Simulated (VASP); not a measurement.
Consider the following.

```yaml
crystal:
  lattice:
    - [0.00000, 2.20102, 2.20102]
    - [2.20102, 0.00000, 2.20102]
    - [2.20102, 2.20102, 0.00000]
  atoms:
    - { symbol: Nb, position: [0.00000, 0.00000, 0.00000] }
    - { symbol: N, position: [0.50000, 0.50000, 0.50000] }
```

Level of theory: SCAN meta-GGA, VASP's PBE PAW potentials (set 64) (plane waves; VASP 6.6.1). Numerical set-up: 520 eV cut-off, 14×14×14 Γ-centred mesh, first-order Methfessel-Paxton smearing of 0.10 eV, potentials Nb_sv N.

Task: The job: NbN (rock salt), 2 atoms, SCAN, static run, 520 eV, 14×14×14 Γ-centred mesh. Roughly how much core time does it take on a busy server core?

Result: About 2 core-minutes (one run on a shared machine, a rough figure). It had 104 irreducible k-points, 13 bands, up to 588 plane waves and 19 electronic steps.

The compound is NbN in the rock salt structure, the cubic δ form, which competes with hexagonal ones. It was relaxed first. VASP warned that the highest band is occupied, so more bands are needed.
